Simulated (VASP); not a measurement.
Output of a VASP run:

File OUTCAR:
```
 ion  position               nearest neighbor table
   1  0.000  0.000  0.000-   2 2.56   3 2.56   3 2.56   2 2.56   3 2.56   2 2.56
   2  0.333  0.667  0.256-   1 2.56   1 2.56   1 2.56
   3  0.667  0.333  0.744-   1 2.56   1 2.56   1 2.56
  LATTYP: Found a hexagonal cell.
 ALAT       =     3.5283759704
 C/A-ratio  =     1.7092430996
 Subroutine PRICEL returns:
 Original cell was already a primitive cell.
 Subroutine GETGRP returns: Found 12 space group operations
The static configuration has the point symmetry D_3d.
The dynamic configuration has the point symmetry D_3d.
 Subroutine INISYM returns: Found 12 space group operations
 Subroutine IBZKPT returns following result:
 Found     84 irreducible k-points:

 Following reciprocal coordinates:
            Coordinates               Weight
  0.000000  0.000000  0.000000      1.000000
  0.090909  0.000000  0.000000      6.000000
  0.181818  0.000000  0.000000      6.000000
  0.272727  0.000000  0.000000      6.000000
  0.363636  0.000000  0.000000      6.000000
  0.454545  0.000000  0.000000      6.000000
  0.090909  0.090909  0.000000      6.000000
  0.181818  0.090909  0.000000     12.000000
  0.272727  0.090909  0.000000     12.000000
  0.363636  0.090909  0.000000     12.000000
  0.454545  0.090909  0.000000      6.000000
  0.181818  0.181818  0.000000      6.000000
  0.272727  0.181818  0.000000     12.000000
  0.363636  0.181818  0.000000     12.000000
  0.272727  0.272727  0.000000      6.000000
  0.363636  0.272727  0.000000      6.000000
  0.000000  0.000000  0.166667      2.000000
  0.090909  0.000000  0.166667      6.000000
  0.000000  0.090909  0.166667      6.000000
  0.181818  0.000000  0.166667      6.000000
  0.000000  0.181818  0.166667      6.000000
  0.272727  0.000000  0.166667      6.000000
  0.000000  0.272727  0.166667      6.000000
  0.363636  0.000000  0.166667      6.000000
  0.000000  0.363636  0.166667      6.000000
  0.454545  0.000000  0.166667      6.000000
  0.000000  0.454545  0.166667      6.000000
  0.090909  0.090909  0.166667     12.000000
  0.181818  0.090909  0.166667     12.000000
 -0.090909  0.272727  0.166667     12.000000
  0.272727  0.090909  0.166667     12.000000
 -0.090909  0.363636  0.166667     12.000000
  0.363636  0.090909  0.166667     12.000000
 -0.090909  0.454545  0.166667     12.000000
  0.454545  0.090909  0.166667     12.000000
  0.181818  0.181818  0.166667     12.000000
  0.272727  0.181818  0.166667     12.000000
 -0.181818  0.454545  0.166667     12.000000
  0.363636  0.181818  0.166667     12.000000
 -0.181818 -0.454545  0.166667     12.000000
   k-points           NKPTS =     84   k-points in BZ     NKDIM =     84   number of bands    NBANDS=     16
   number of dos      NEDOS =    601   number of ions     NIONS =      3
   total plane-waves  NPLWV =  37632
   dimension x,y,z NGX =    28 NGY =   28 NGZ =   48
   dimension x,y,z NGXF=    56 NGYF=   56 NGZF=   96
   ions per type =               1   2
   PREC   = accura    normal or accurate (medium, high low for compatibility)
   ISTART =      0    job   : 0-new  1-cont  2-samecut
   ICHARG =      2    charge: 1-file 2-atom 10-const
   ISPIN  =      1    spin polarized calculation?
   LNONCOLLINEAR =      F non collinear calculations
   LSORBIT =      F    spin-orbit coupling
   INIWAV =      1    electr: 0-lowe 1-rand  2-diag
   ENCUT  =  520.0 eV  38.22 Ry    6.18 a.u.   6.56  6.56 11.21*2*pi/ulx,y,z
   NELM   =    100;   NELMIN=  2; NELMDL= -5     # of ELM steps
   EDIFF  = 0.1E-06   stopping-criterion for ELM
   LREAL  =      F    real-space projection
   NLSPLINE    = F    spline interpolate recip. space projectors
   LMAXMIX     =    4 max onsite mixed and CHGCAR
   VOSKOWN=      0    Vosko Wilk Nusair interpolation
   EDIFFG = 0.1E-05   stopping-criterion for IOM
   NSW    =      0    number of steps for IOM
...
```

OSZICAR:
```
       N       E                     dE             d eps       ncg     rms          rms(c)
DAV:   1     0.199486187965E+03    0.19949E+03   -0.11689E+04  2688   0.147E+03
DAV:   2    -0.101927030334E+01   -0.20051E+03   -0.19881E+03  2928   0.365E+02
DAV:   3    -0.206760788161E+02   -0.19657E+02   -0.19547E+02  4280   0.103E+02
DAV:   4    -0.212159228237E+02   -0.53984E+00   -0.53965E+00  3264   0.174E+01
DAV:   5    -0.212395689812E+02   -0.23646E-01   -0.23645E-01  4352   0.304E+00    0.125E+01
DAV:   6    -0.199026318403E+02    0.13369E+01   -0.47775E+01  3672   0.491E+01    0.116E+01
DAV:   7    -0.184942632435E+02    0.14084E+01   -0.31715E+01  3800   0.362E+01    0.501E+00
DAV:   8    -0.182386854242E+02    0.25558E+00   -0.44611E+00  3408   0.154E+01    0.224E+00
DAV:   9    -0.181766844636E+02    0.62001E-01   -0.52979E-01  3472   0.526E+00    0.421E-01
DAV:  10    -0.181776068584E+02   -0.92239E-03   -0.18229E-02  3032   0.115E+00    0.248E-01
DAV:  11    -0.181793825775E+02   -0.17757E-02   -0.23689E-02  4064   0.973E-01    0.235E-01
DAV:  12    -0.181778210749E+02    0.15615E-02   -0.59054E-03  3824   0.496E-01    0.433E-02
DAV:  13    -0.181778686605E+02   -0.47586E-04   -0.76229E-05  2904   0.807E-02    0.315E-02
DAV:  14    -0.181777640911E+02    0.10457E-03   -0.11279E-04  4200   0.695E-02    0.466E-03
DAV:  15    -0.181777623550E+02    0.17361E-05   -0.21278E-06  2784   0.120E-02    0.229E-03
DAV:  16    -0.181777568639E+02    0.54911E-05   -0.73342E-07  3592   0.475E-03    0.112E-03
DAV:  17    -0.181777579442E+02   -0.10803E-05   -0.42733E-08  1568   0.150E-03    0.478E-04
DAV:  18    -0.181777581488E+02   -0.20462E-06   -0.51678E-09  1608   0.585E-04    0.246E-04
DAV:  19    -0.181777585299E+02   -0.38109E-06   -0.42737E-09  1536   0.523E-04    0.109E-04
DAV:  20    -0.181777585797E+02   -0.49793E-07   -0.11964E-09  1448   0.229E-04
   1 F= -.18934462E+02 E0= -.18934462E+02  d E =0.000000E+00
```

**OUTCAR**
```
------------------------ aborting loop because EDIFF is reached ----------------------------------------
 Edisp (eV)   -0.75670
  FORCE on cell =-STRESS in cart. coord.  units (eV):
  Direction    XX          YY          ZZ          XY          YZ          ZX
  --------------------------------------------------------------------------------------
  Total       0.03904     0.03904     0.06106     0.00000     0.00000     0.00000
  in kB       0.96196     0.96196     1.50453     0.00000     0.00000     0.00000
  external pressure =        1.14 kB  Pullay stress =        0.00 kB
  volume of cell :       65.02
      direct lattice vectors                 reciprocal lattice vectors
     1.764187955 -3.055663242  0.000000000     0.283416514 -0.163630597  0.000000000
     1.764187955  3.055663242  0.000000000     0.283416514  0.163630597  0.000000000
     0.000000000  0.000000000  6.030852280     0.000000000  0.000000000  0.165814043
  FREE ENERGIE OF THE ION-ELECTRON SYSTEM (eV)
  ---------------------------------------------------
  free  energy   TOTEN  =       -18.9344624513 eV

  energy  without entropy=      -18.9344624513  energy(sigma->0) =      -18.93446245

 total charge

# of ion       s       p       d       tot
------------------------------------------
    1        2.180   6.160   1.827  10.167
    2        1.473   2.356   0.035   3.864
    3        1.473   2.356   0.035   3.864
--------------------------------------------------
tot          5.126  10.872   1.897  17.896

 Electric field gradients after diagonalization (V/A^2)
 (convention: |V_zz| > |V_xx| > |V_yy|)
----------------------------------------------------------------------
 ion       V_xx      V_yy      V_zz     asymmetry (V_yy - V_xx)/ V_zz
----------------------------------------------------------------------
   1      12.140    12.137   -24.276       0.000
   2      14.385    14.384   -28.769       0.000
   3      14.385    14.384   -28.769       0.000
```
(Selected blocks of OUTCAR.)

POSCAR:
```
TiSe2
1
    1.7641879550    -3.0556632419     0.0000000000
    1.7641879550     3.0556632419    -0.0000000000
    0.0000000000     0.0000000000     6.0308522803
Ti Se
1 2
Direct
  0.0000000000   0.0000000000   0.0000000000
  0.3333330000   0.6666670000   0.2559588712
  0.6666670000   0.3333330000   0.7440411288
```

### Question
Reconstruct the remaining input files.

### Answer
Several could match; the one computed here: the input of the run itself, PBE GGA with D3 dispersion (zero damping), plane waves, VASP's PBE PAW potentials (set 64).

INCAR:
```
! general
SYSTEM  = TiSe2
PREC    = Accurate
ENCUT   = 520
LREAL   = F
LASPH   = T

! electronic loop
EDIFF   = 1E-7
NELM    = 100
ALGO    = Normal
LMAXMIX = 4

! smearing
ISMEAR  = -5

! functional
GGA     = PE
IVDW    = 11

! ions
ISIF    = 2

! output
LWAVE   = F
LCHARG  = T
LORBIT  = 11
NEDOS   = 601

! other
LEFG    = T
```

File KPOINTS:
```
kpoints
0
Gamma
11 11 6
```

POTCAR, in this order: Ti_sv Se (PBE.64 set). Program: vasp_std.

For a metal the tetrahedron method with Blöchl corrections gives inexact stress and forces.

The compound is TiSe2 in the 1T layered structure. It was relaxed first.
